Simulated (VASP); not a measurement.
# YTl (Pm-3m) in VASP: single point with r2SCAN

Aim: the single point of YTl with r2SCAN.

Everything below comes from runs of VASP 6.6.1. Logs are shortened: lines on timing, memory, paths and dates and some standing lists are left out, and cuts for length are marked.

## (1) The cell of the first run

The structure is cubic, space group Pm-3m (No. 221). The conventional cell has a = 3.770 Å, b = 3.770 Å, c = 3.770 Å, α = 90.00°, β = 90.00°, γ = 90.00°. Within 4.3 Å of Y (site symmetry m-3m) lie 8 Tl at 3.26 Å and 6 Y at 3.77 Å. Tl (site symmetry m-3m) has 8 Y at 3.26 Å and 6 Tl at 3.77 Å within 4.3 Å.

## (2) Single point, r2SCAN

Input file POSCAR:

```
YTl
1.0
    3.7698030000      0.0000000000      0.0000000000
    0.0000000000      3.7698030000      0.0000000000
    0.0000000000      0.0000000000      3.7698030000
Y Tl
1 1
Direct
    0.5000000000      0.5000000000      0.5000000000
    0.0000000000      0.0000000000      0.0000000000
```

Input file INCAR.step1:

```
PREC     = Accurate       # precision mode
ENCUT    = 550            # plane-wave cutoff, eV
ISMEAR   = -1             # smearing method
SIGMA    = 0.1            # smearing width, eV
LREAL    = False          # projectors in reciprocal space
LASPH    = True           # aspherical terms in the spheres
NELM     = 120            # most SCF steps
NBANDS   = 19             # bands
GGA      = PE             # functional
ALGO     = Normal         # electronic algorithm
EDIFF    = 1E-5           # SCF threshold, eV
LWAVE    = True           # write WAVECAR
LCHARG   = False          # write CHGCAR
GGA_COMPAT= False
```

Input file INCAR.step2:

```
PREC     = Accurate       # precision mode
ENCUT    = 550            # plane-wave cutoff, eV
EDIFF    = 1E-6           # SCF threshold, eV
ISMEAR   = -1             # smearing method
SIGMA    = 0.1            # smearing width, eV
LREAL    = False          # projectors in reciprocal space
LASPH    = True           # aspherical terms in the spheres
NELM     = 120            # most SCF steps
ALGO     = Normal         # electronic algorithm
ISIF     = 2              # what is computed and relaxed
LWAVE    = False          # write WAVECAR
LCHARG   = False          # write CHGCAR
METAGGA  = R2SCAN         # meta-GGA
LMIXTAU  = True         
NBANDS   = 19             # bands
ISTART   = 1            
GGA_COMPAT= False
```

Input file KPOINTS:

```
regular mesh
0
Gamma
  9 9 9
```

Potentials or basis: VASP PAW PBE potentials, release 64 (Y_sv, Tl_d).

Started as:

```sh
cat potpaw_PBE.64/Y_sv/POTCAR potpaw_PBE.64/Tl_d/POTCAR > POTCAR
cp INCAR.step1 INCAR
mpirun -np 1 vasp_std > vasp.out
cp INCAR.step2 INCAR
mpirun -np 1 vasp_std > vasp.out
```

OUTCAR:

```text
PREC = Accurate
   ENCUT = 550
   EDIFF = 1E-6
   ISMEAR = -1
   LREAL = False
   LASPH = True
   NELM = 120
   ISIF = 2
   METAGGA = R2SCAN
   ISTART = 1

 ion  position               nearest neighbor table
   1  0.500  0.500  0.500-   2 3.26   2 3.26   2 3.26   2 3.26   2 3.26   2 3.26   2 3.26   2 3.26

   2  0.000  0.000  0.000-   1 3.26   1 3.26   1 3.26   1 3.26   1 3.26   1 3.26   1 3.26   1 3.26

  LATTYP: Found a simple cubic cell.
 ALAT       =     3.7698030000

  Lattice vectors:

 A1 = (   3.7698030000,   0.0000000000,   0.0000000000)
 A2 = (   0.0000000000,   3.7698030000,   0.0000000000)
 A3 = (   0.0000000000,   0.0000000000,   3.7698030000)

Analysis of symmetry for initial positions (statically):
=====================================================================
 Subroutine PRICEL returns:
 Original cell was already a primitive cell.

 Routine SETGRP: Setting up the symmetry group for a
 simple cubic supercell.

 Subroutine GETGRP returns: Found 48 space group operations
 (whereof 48 operations were pure point group operations)
 out of a pool of 48 trial point group operations.

The static configuration has the point symmetry O_h .

Analysis of symmetry for dynamics (positions and initial velocities):
=====================================================================
 Subroutine PRICEL returns:
 Original cell was already a primitive cell.

 Routine SETGRP: Setting up the symmetry group for a
 simple cubic supercell.

 Subroutine GETGRP returns: Found 48 space group operations
 (whereof 48 operations were pure point group operations)
 out of a pool of 48 trial point group operations.

The dynamic configuration has the point symmetry O_h .

 Subroutine INISYM returns: Found 48 space group operations
 (whereof 48 operations are pure point group operations),
 and found     1 'primitive' translations

----------------------------------------------------------------------------------------

                                     Primitive cell

  volume of cell :      53.5742

  direct lattice vectors                    reciprocal lattice vectors
     3.769803000  0.000000000  0.000000000     0.265265851  0.000000000  0.000000000
     0.000000000  3.769803000  0.000000000     0.000000000  0.265265851  0.000000000
     0.000000000  0.000000000  3.769803000     0.000000000  0.000000000  0.265265851

  length of vectors
[... 72 lines left out ...]
 SYSTEM =  unknown system
   PREC   = accura    normal or accurate (medium, high low for compatibility)
   ISTART =      1    job   : 0-new  1-cont  2-samecut
   ICHARG =      0    charge: 1-file 2-atom 10-const
   ISPIN  =      1    spin polarized calculation?
   LNONCOLLINEAR =      F non collinear calculations
   LSORBIT =      F    spin-orbit coupling
   LASPH  =      T    aspherical Exc in radial PAW
   ENCUT  =  550.0 eV  40.42 Ry    6.36 a.u.   7.21  7.21  7.21*2*pi/ulx,y,z
   NELM   =    120;   NELMIN=  2; NELMDL=  0     # of ELM steps
   EDIFF  = 0.1E-05   stopping-criterion for ELM
   LREAL  =      F    real-space projection
   EDIFFG = 0.1E-04   stopping-criterion for IOM
   NSW    =      0    number of steps for IOM
   IBRION =     -1    ionic relax: 0-MD 1-quasi-New 2-CG
   NFREE  =      0    steps in history (QN), initial steepest desc. (CG)
   ISIF   =      2    stress and relaxation
   ISYM   =      2    0-nonsym 1-usesym 2-fastsym
   POTIM  = 0.5000    time-step for ionic-motion
   TEBEG  =    0.0;   TEEND  =   0.0 temperature during run
   PSTRESS=    0.0 pullay stress
   NELECT =      24.0000    total number of electrons
   NUPDOWN=      -1.0000    fix difference up-down
   EMIN   =  10.00;   EMAX   =-10.00  energy-range for DOS
   EFERMI =   0.00;   METHOD = LEGACY
   ISMEAR =    -1;   SIGMA  =   0.10  broadening in eV -4-tet -1-fermi 0-gaus
   EFERMI_NEDOS =   21; number of points for ismear=-14 and -15
   IALGO  =     38    algorithm
   IMIX   =      4    mixing-type and parameters
     AMIX     =   0.40;   BMIX     =  1.00
     AMIX_MAG =   1.60;   BMIX_MAG =  1.00
  volume/ion in A,a.u.               =      26.79       180.77
  Fermi-wavevector in a.u.,A,eV,Ry     =   1.252641  2.367148 21.349027  1.569109
  Thomas-Fermi vector in A             =   2.386532
   LORBIT       =      0    0 simple, 1 ext, 2 COOP (PROOUT), +10 PAW based schemes
   METAGGA = R2SCAN    functional components
   LHFCALC =     F    Hartree Fock is set to
   AEXX    =    0.0000 exact exchange contribution
   IVDW    =     0    specifies the selected vdW correction
   LEPSILON=     F    determine dielectric tensor
   LRPA    =     F    only Hartree local field effects (RPA)
 non-spin polarized calculation
  energy-cutoff  :      550.00
  volume of cell :       53.57
 maximum number of plane-waves:      1584
 NGX is ok and might be reduce to    30
   NGX = 15   NGY = 15   NGZ = 15

 number of electron      24.0000004 magnetization

 Free energy of the ion-electron system (eV)
  ---------------------------------------------------
  ext. energy  EPLUGINS =         0.00000000
  ---------------------------------------------------
  free energy    TOTEN  =       -74.43769178 eV

  energy without entropy =      -74.39866736  energy(sigma->0) =      -74.41817957

 E-fermi :   6.0913     XC(G=0): -11.2013

 val. band max:        6.0468642379   @ k =   0.3333   0.1111   0.0000
 cond. band min:       6.1020614166   @ k =   0.3333   0.0000   0.0000
 fundamental gap:      0.0551971787
 Fermi energy:         6.0913202128

 k-point     1 :       0.0000    0.0000    0.0000
  band No.  band energies     occupation
      1     -38.7304      2.00000
      2     -17.9824      2.00000
      3     -17.9824      2.00000
      4     -17.9824      2.00000
      5      -6.1708      2.00000
      6      -6.1708      2.00000
[... 505 lines left out ...]
      6      -6.0157      2.00000
[... 11 lines left out ...]
     18      12.4587      0.00000
     19      13.4097      0.00000

 [... further k-points ...]
[... 5 lines left out ...]
  --------------------------------------------------------------------------------------
  -------------------------------------------------------------------------------------
  Total        0.2469224      0.2469224      0.2469224     -0.0000000     -0.0000000     -0.0000000
  in kB        7.3843971      7.3843971      7.3843971     -0.0000000     -0.0000000     -0.0000000
  external PRESSURE =       7.3843971 kB  Pullay stress =       0.0000000 kB

 VOLUME and BASIS-vectors are now :
 -----------------------------------------------------------------------------
  energy-cutoff  :      550.00
  volume of cell :       53.57
      direct lattice vectors                 reciprocal lattice vectors
     3.769803000  0.000000000  0.000000000     0.265265851  0.000000000  0.000000000
     0.000000000  3.769803000  0.000000000     0.000000000  0.265265851  0.000000000
     0.000000000  0.000000000  3.769803000     0.000000000  0.000000000  0.265265851

 POSITION                                       TOTAL-FORCE (eV/Angst)
 -----------------------------------------------------------------------------------
      1.88490      1.88490      1.88490         0.000000      0.000000      0.000000
      0.00000      0.00000      0.00000         0.000000      0.000000      0.000000
 -----------------------------------------------------------------------------------
    total drift:                                0.000000      0.000000     -0.000000

  FREE ENERGIE OF THE ION-ELECTRON SYSTEM (eV)
  ---------------------------------------------------
  free  energy   TOTEN  =       -74.4376917815 eV

  energy  without entropy=      -74.3986673559  energy(sigma->0) =      -74.41817957
```

OUTCAR.step1:

```text
PREC = Accurate
   ENCUT = 550
   ISMEAR = -1
   LREAL = False
   LASPH = True
[... 750 lines left out ...]
      1.88490      1.88490      1.88490         0.000000      0.000000      0.000000
      0.00000      0.00000      0.00000         0.000000      0.000000      0.000000
 -----------------------------------------------------------------------------------
    total drift:                                0.000000      0.000000     -0.000000

  FREE ENERGIE OF THE ION-ELECTRON SYSTEM (eV)
  ---------------------------------------------------
  free  energy   TOTEN  =        -9.4338605221 eV

  energy  without entropy=       -9.3889553987  energy(sigma->0) =       -9.41140796
```

OSZICAR.step1:

```text
N       E                     dE             d eps       ncg     rms          rms(c)
DAV:   1     0.111585310959E+03    0.11159E+03   -0.13108E+04  1354   0.126E+03
DAV:   2    -0.462878703762E+01   -0.11621E+03   -0.11428E+03  1523   0.282E+02
DAV:   3    -0.978085770476E+01   -0.51521E+01   -0.51060E+01  2223   0.404E+01
DAV:   4    -0.991764695190E+01   -0.13679E+00   -0.13603E+00  1583   0.511E+00
DAV:   5    -0.991967234126E+01   -0.20254E-02   -0.20251E-02  1623   0.573E-01    0.245E+01
DAV:   6    -0.951023359050E+01    0.40944E+00   -0.48943E-01  1427   0.420E+00    0.158E+01
DAV:   7    -0.945364876103E+01    0.56585E-01   -0.65041E-01  1578   0.476E+00    0.234E+00
DAV:   8    -0.943841956451E+01    0.15229E-01   -0.18307E-01  1420   0.235E+00    0.812E-01
DAV:   9    -0.943395857787E+01    0.44610E-02   -0.21045E-02  1405   0.724E-01    0.166E-01
DAV:  10    -0.943393031185E+01    0.28266E-04   -0.62809E-04  1532   0.166E-01    0.237E-01
DAV:  11    -0.943386291358E+01    0.67398E-04   -0.60442E-04  1509   0.139E-01    0.121E-01
DAV:  12    -0.943386052210E+01    0.23915E-05   -0.19639E-05  1262   0.272E-02
   1 F= -.94338605E+01 E0= -.94114080E+01  d E =-.449051E-01
```

Wall time 3.8 min (1 thread of Intel Xeon (Emerald Rapids), shared host); peak memory 0.21 GiB.

What came out:

- Free energy: -74.4377 eV
- Pressure: 0.7 GPa
- Band gap on the k mesh: zero (bands 12 and 13 overlap by 2.18 eV)

Levels at points of the mesh, in eV from the Fermi level:
| k point | band 9 | band 10 | band 11 | band 12 | band 13 | band 14 | band 15 | band 16 |
| --- | --- | --- | --- | --- | --- | --- | --- | --- |
| (0.00, 0.00, 0.00) | -12.00 | -9.54 | -0.12 | -0.12 | 3.07 | 3.07 | 3.07 | 3.68 |

Caveat: the PAW data sets were made with another functional, which shifts forces and pressure a little; spin-orbit coupling is left out, which moves the levels of the heavy elements.

The gap in the log of VASP goes by the Fermi energy; the results here count the filled bands.